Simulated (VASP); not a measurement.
Level of theory: PBE GGA, VASP's PBE PAW potentials (set 64) (plane waves; VASP).

VASP ran on this input.

**KPOINTS**
```
Automatic mesh
0
Gamma
8 8 8
0 0 0
```

### INCAR
```
! general
SYSTEM  = CsBr
PREC    = Accurate
ENCUT   = 500
LREAL   = .FALSE.
LASPH   = .TRUE.

! electronic loop
EDIFF   = 1E-6
NELM    = 100
ALGO    = Normal
LMAXMIX = 4

! smearing
ISMEAR  = 0
SIGMA   = 0.05

! functional
GGA     = PE

! ions
IBRION  = 2
NSW     = 40
ISIF    = 3
EDIFFG  = -0.02
PSTRESS = 450

! output
LWAVE   = .FALSE.
LCHARG  = .FALSE.
```

File POSCAR:
```
CsBr
1
    3.5117620796     0.0000000000    -0.0000000000
    0.0000000000     3.5117620796     0.0000000000
    0.0000000000     0.0000000000     3.5117620796
Cs Br
1 1
Direct
  0.0000000000   0.0000000000   0.0000000000
  0.5000000000   0.5000000000   0.5000000000
```

POTCAR, in this order: Cs_sv Br (PBE.64 set). Program: vasp_std.

Unless said otherwise, spin-orbit coupling is left out, though it shifts the bands of the heavy elements here.

Problem. What does the run give for the energy per atom (σ→0) and band gap (on the k-mesh)?

Solution. 
```yaml
energy per atom (σ→0): -1.508 eV/atom
band gap (on the k-mesh): 2.57 eV
```

File OSZICAR:
```
...
DAV:   7    -0.301566143165E+01    0.32917E-01   -0.19674E-01   952   0.317E+00    0.808E-01
DAV:   8    -0.301665000675E+01   -0.98858E-03   -0.19385E-02   948   0.113E+00    0.771E-02
DAV:   9    -0.301640684199E+01    0.24316E-03   -0.76639E-04   972   0.254E-01    0.324E-02
DAV:  10    -0.301642905747E+01   -0.22215E-04   -0.25538E-04   988   0.115E-01    0.233E-02
DAV:  11    -0.301641710030E+01    0.11957E-04   -0.70757E-05   908   0.632E-02    0.707E-03
DAV:  12    -0.301641609763E+01    0.10027E-05   -0.38384E-06   956   0.173E-02    0.279E-03
DAV:  13    -0.301641584075E+01    0.25688E-06   -0.11994E-06   532   0.851E-03
   1 F= 0.91476059E+01 E0= 0.91476059E+01  d E =0.914761E+01
```

The compound is CsBr in the CsCl type structure. It was relaxed first under an external pressure of 45 GPa. With PSTRESS set, F and E0 in the last line of OSZICAR are the enthalpy of the cell (E + PV), not its energy.
